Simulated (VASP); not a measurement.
All values below come from PBE GGA, VASP's PBE PAW potentials (set 64) (plane waves; VASP 6.6.1).

A VASP calculation is set up with these files.

**INCAR**
```
! general
SYSTEM  = Al3Ga5N8
PREC    = Accurate
ENCUT   = 500
LREAL   = Auto
LASPH   = .TRUE.

! electronic loop
EDIFF   = 1E-6
NELM    = 100
ALGO    = Normal
LMAXMIX = 4

! smearing
ISMEAR  = 0
SIGMA   = 0.05

! functional
GGA     = PE

! ions
IBRION  = 2
NSW     = 60
ISIF    = 3
EDIFFG  = -0.02

! output
LWAVE   = .FALSE.
LCHARG  = .FALSE.
```

POSCAR:
```
Al3Ga5N8
1
    3.1848419549    -5.5152969468     0.0014636619
    3.1839667776     5.5147916629     0.0000000002
    0.0011805740    -0.0006816047     5.1615181321
Ga N Al
5 8 3
Direct
  0.3355618227   0.1672614753   0.5019600376
  0.1661362345   0.3330681173   0.0011616549
  0.3355618227   0.6682983474   0.5019600376
  0.1644608388   0.8322299194   0.0015338546
  0.8307507791   0.1653743895   0.5021025824
  0.3417633042   0.1705091926   0.8838695484
  0.1662059536   0.3331029768   0.3818205267
  0.3417633042   0.6712521116   0.8838695484
  0.1580239451   0.8290114726   0.3847946951
  0.8244676863   0.1622328432   0.8868953397
  0.6714042438   0.3419955820   0.3725874424
  0.8247426217   0.6623703108   0.8745428868
  0.6714042438   0.8294086618   0.3725874424
  0.6682508607   0.3356033377   0.0018839315
  0.8312534780   0.6656257390   0.5025465400
  0.6682508607   0.8326475230   0.0018839315
```

File KPOINTS:
```
Automatic mesh
0
Gamma
4 4 4
0 0 0
```

POTCAR, in this order: Ga_d N Al (PBE.64 set). Program: vasp_std.

What VASP printed:

### OSZICAR
```
       N       E                     dE             d eps       ncg     rms          rms(c)
DAV:   1     0.145326614869E+04    0.14533E+04   -0.48083E+04  3636   0.264E+03
DAV:   2     0.236201613171E+03   -0.12171E+04   -0.11630E+04  3448   0.761E+02
DAV:   3    -0.896037231583E+02   -0.32581E+03   -0.31208E+03  4116   0.248E+02
DAV:   4    -0.121056886875E+03   -0.31453E+02   -0.31169E+02  4060   0.821E+01
DAV:   5    -0.122606750702E+03   -0.15499E+01   -0.15441E+01  4584   0.191E+01    0.226E+01
DAV:   6    -0.104819395064E+03    0.17787E+02   -0.70083E+01  6216   0.639E+01    0.675E+00
DAV:   7    -0.105485185502E+03   -0.66579E+00   -0.92308E+00  3780   0.136E+01    0.547E+00
DAV:   8    -0.105472338054E+03    0.12847E-01   -0.12992E+00  4704   0.123E+01    0.147E+00
DAV:   9    -0.105406388003E+03    0.65950E-01   -0.37710E-01  5216   0.835E+00    0.585E-01
DAV:  10    -0.105408379564E+03   -0.19916E-02   -0.45565E-02  4860   0.186E+00    0.266E-01
DAV:  11    -0.105409184909E+03   -0.80535E-03   -0.71249E-03  4760   0.120E+00    0.637E-02
DAV:  12    -0.105409395921E+03   -0.21101E-03   -0.18847E-03  4116   0.726E-01    0.329E-02
DAV:  13    -0.105409475957E+03   -0.80036E-04   -0.74183E-04  4772   0.245E-01    0.233E-02
DAV:  14    -0.105409488311E+03   -0.12354E-04   -0.10487E-04  4592   0.196E-01    0.174E-02
DAV:  15    -0.105409493568E+03   -0.52575E-05   -0.44779E-05  4824   0.612E-02    0.833E-03
DAV:  16    -0.105409493577E+03   -0.84401E-08   -0.11004E-05  4152   0.221E-02    0.485E-03
DAV:  17    -0.105409493626E+03   -0.48813E-07   -0.29575E-06  2888   0.166E-02
   1 F= -.10540949E+03 E0= -.10540949E+03  d E =-.105409E+03
       N       E                     dE             d eps       ncg     rms          rms(c)
DAV:   1    -0.105409925277E+03   -0.43170E-03   -0.82569E-02  3456   0.148E+00    0.140E-01
DAV:   2    -0.105409989816E+03   -0.64539E-04   -0.51324E-03  3864   0.724E-01    0.732E-02
DAV:   3    -0.105409910954E+03    0.78863E-04   -0.94958E-04  4504   0.332E-01    0.272E-02
DAV:   4    -0.105409905903E+03    0.50502E-05   -0.19478E-04  4376   0.286E-01    0.877E-03
DAV:   5    -0.105409915243E+03   -0.93395E-05   -0.11057E-04  5140   0.835E-02    0.519E-03
DAV:   6    -0.105409915835E+03   -0.59244E-06   -0.94210E-06  3196   0.457E-02
   2 F= -.10540992E+03 E0= -.10540992E+03  d E =-.422210E-03
       N       E                     dE             d eps       ncg     rms          rms(c)
DAV:   1    -0.105409946160E+03   -0.30917E-04   -0.85207E-03  3496   0.477E-01    0.451E-02
DAV:   2    -0.105409951793E+03   -0.56328E-05   -0.52005E-04  3856   0.237E-01    0.237E-02
DAV:   3    -0.105409943967E+03    0.78258E-05   -0.98487E-05  4480   0.120E-01    0.879E-03
DAV:   4    -0.105409943680E+03    0.28707E-06   -0.22554E-05  3992   0.967E-02    0.295E-03
DAV:   5    -0.105409944836E+03   -0.11557E-05   -0.13357E-05  4360   0.298E-02    0.171E-03
DAV:   6    -0.105409944930E+03   -0.93863E-07   -0.12047E-06  1904   0.169E-02
   3 F= -.10540994E+03 E0= -.10540994E+03  d E =-.451304E-03
       N       E                     dE             d eps       ncg     rms          rms(c)
DAV:   1    -0.105409881000E+03    0.63835E-04   -0.80915E-02  3776   0.160E+00    0.114E-01
DAV:   2    -0.105410121263E+03   -0.24026E-03   -0.53830E-03  4120   0.680E-01    0.475E-02
DAV:   3    -0.105410124909E+03   -0.36464E-05   -0.66444E-04  4728   0.137E-01    0.244E-02
DAV:   4    -0.105410110683E+03    0.14226E-04   -0.40872E-05  5328   0.105E-01    0.900E-03
DAV:   5    -0.105410110091E+03    0.59178E-06   -0.22397E-05  4360   0.437E-02    0.498E-03
DAV:   6    -0.105410110276E+03   -0.18449E-06   -0.48268E-06  3004   0.247E-02
   4 F= -.10541011E+03 E0= -.10541011E+03  d E =-.165346E-03
```

OUTCAR:
```
------------------------ aborting loop because EDIFF is reached ----------------------------------------
  FORCE on cell =-STRESS in cart. coord.  units (eV):
  Direction    XX          YY          ZZ          XY          YZ          ZX
  --------------------------------------------------------------------------------------
  Total       -0.0610085     -0.0566176     -0.0379162      0.0038026      0.0017536     -0.0030373
  in kB       -0.5391317     -0.5003297     -0.3350652      0.0336035      0.0154970     -0.0268409
  external PRESSURE =      -0.4581755 kB  Pullay stress =       0.0000000 kB
  volume of cell :      181.30
      direct lattice vectors                 reciprocal lattice vectors
     3.183632047 -5.513432305  0.002091168     0.157064451 -0.090681212 -0.000068440
     3.182956903  5.513042510  0.000000000     0.157075545  0.090700427 -0.000034220
     0.001688060 -0.000974602  5.165261051    -0.000063588  0.000036712  0.193601085
 POSITION                                       TOTAL-FORCE (eV/Angst)
 -----------------------------------------------------------------------------------
      1.60147     -0.92768      2.59543         0.004973     -0.004116      0.004330
      1.58898      0.92028      0.01040         0.001970     -0.001137      0.003391
      3.19560      1.83343      2.59543         0.006051     -0.002248      0.004330
      3.17228      3.68152      0.01218        -0.003236      0.001868     -0.008289
      3.17271     -3.66946      2.59760        -0.005978      0.003451     -0.011217
      1.63067     -0.94504      4.56624         0.004379      0.001702      0.009168
      1.58933      0.92008      1.97490         0.005305     -0.003063      0.005019
      3.22523      1.81683      4.56624         0.000716     -0.004643      0.009168
      3.14391      3.69790      1.98787        -0.001287      0.000743      0.007261
      3.14372     -3.65272      4.57999        -0.002689      0.001553      0.012221
      3.22634     -1.81780      1.92416         0.001930      0.004612     -0.005558
      4.73628     -0.89682      4.51551        -0.005641      0.003257     -0.001160
      4.77891      0.87133      1.92416        -0.003029     -0.003978     -0.005558
      3.19515     -1.83435      0.00916        -0.001030      0.002034     -0.006638
      4.76636     -0.91419      2.59439        -0.000156      0.000090     -0.009828
      4.77765      0.90661      0.00916        -0.002277     -0.000125     -0.006638
 -----------------------------------------------------------------------------------
    total drift:                                0.013272      0.019391     -0.019839
  FREE ENERGIE OF THE ION-ELECTRON SYSTEM (eV)
  ---------------------------------------------------
  free  energy   TOTEN  =      -105.4101102759 eV

  energy  without entropy=     -105.4101102759  energy(sigma->0) =     -105.41011028

 reached required accuracy - stopping structural energy minimisation
```
(Selected blocks of OUTCAR.)

### CONTCAR
```
Al3Ga5N8
   1.00000000000000
     3.1836320473196342   -5.5134323046718361    0.0020911679096868
     3.1829569034410268    5.5130425101333138    0.0000000002642470
     0.0016880596735140   -0.0009746016602917    5.1652610506071328
  Ga              N               Al
     5     8     3
Direct
     0.3354796318947734    0.1673223693780539    0.5023418707137733
     0.1661189882833717    0.3330594941916863    0.0019452630572217
     0.3354796318947665    0.6681552625167082    0.5023418707137741
     0.1644068698481894    0.8322029349240968    0.0022921000851821
     0.8308935187287438    0.1654457593143784    0.5025616771542335
     0.3415046616132474    0.1702664358418993    0.8838912125948034
     0.1660575396913379    0.3330287698456658    0.3822747621846211
     0.3415046616132545    0.6712362257713439    0.8838912125948025
     0.1583296180936544    0.8291643090968329    0.3847896993542337
     0.8246862568127576    0.1623421284563848    0.8863569203791041
     0.6714527216479983    0.3418385300491048    0.3722467959949476
     0.8249158995083075    0.6624569497041581    0.8738740239951899
     0.6714527216480044    0.8296141915989064    0.3722467959949469
     0.6681855599170661    0.3355039609917059    0.0015025804708048
     0.8313481587874431    0.6656730793937219    0.5019406342415331
     0.6681855599170703    0.8326815989253588    0.0015025804708043
```

### OUTCAR
```
 val. band max:        5.3533518677   @ k =   0.0000   0.0000   0.0000

 cond. band min:       7.8543999286   @ k =   0.0000   0.0000   0.0000


 Fermi energy:         5.5934029902

 k-point     1 :       0.0000    0.0000    0.0000
  band No.  band energies     occupation
      1     -10.1527      2.00000
      2      -9.3651      2.00000
      3      -9.1918      2.00000
      4      -9.1868      2.00000
      5      -9.0396      2.00000
      6      -8.8098      2.00000
      7      -8.7950      2.00000
      8      -8.4590      2.00000
      9      -7.8332      2.00000
     10      -7.8163      2.00000
     11      -7.7982      2.00000
     12      -7.7632      2.00000
     13      -7.7453      2.00000
     14      -7.7284      2.00000
     15      -7.7185      2.00000
     16      -7.6959      2.00000
     17      -7.6746      2.00000
     18      -7.6609      2.00000
     19      -7.6461      2.00000
     20      -7.6419      2.00000
     21      -7.6353      2.00000
     22      -7.6130      2.00000
     23      -7.6102      2.00000
     24      -7.5523      2.00000
     25      -7.5372      2.00000
     26      -7.5165      2.00000
     27      -7.0834      2.00000
     28      -6.7688      2.00000
     29      -6.7332      2.00000
     30      -6.6381      2.00000
     31      -6.1850      2.00000
     32      -6.1700      2.00000
     33      -6.0132      2.00000
     34      -1.2575      2.00000
     35      -0.7617      2.00000
     36      -0.5876      2.00000
     37      -0.4653      2.00000
     38       0.3903      2.00000
     39       0.6520      2.00000
     40       0.7162      2.00000
     41       1.5217      2.00000
     42       1.6461      2.00000
     43       1.6468      2.00000
     44       2.9320      2.00000
     45       2.9415      2.00000
     46       2.9476      2.00000
     47       3.2896      2.00000
     48       3.3441      2.00000
     49       3.3604      2.00000
     50       4.3597      2.00000
     51       4.3879      2.00000
...
```
